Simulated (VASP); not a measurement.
Energy against volume of TlBr (CsCl type). Level of theory: PBE GGA, VASP's PBE PAW potentials (set 64) (plane waves; VASP). Settings: 520 eV cut-off, 7×7×7 Γ-centred mesh, Gaussian smearing of 0.050 eV, potentials Tl_d Br.

```csv
V (Å³/atom),E (eV/atom)
31.168,-2.76330
32.163,-2.77029
33.158,-2.77278
34.152,-2.77151
```

Fit these four points and predict the energy of the run at 35.147 Å³/atom.

A cubic in V^(−2/3), the third-order Birch-Murnaghan form, passes through the four points with V0 = 33.29 Å³/atom and B0 = 20 GPa, and gives -2.7671 eV/atom there. The run gave -2.7671 eV/atom, -0.0 meV/atom from the fit; all five points give B0 = 20 GPa.

The compound is TlBr in the CsCl type structure. It was relaxed first.
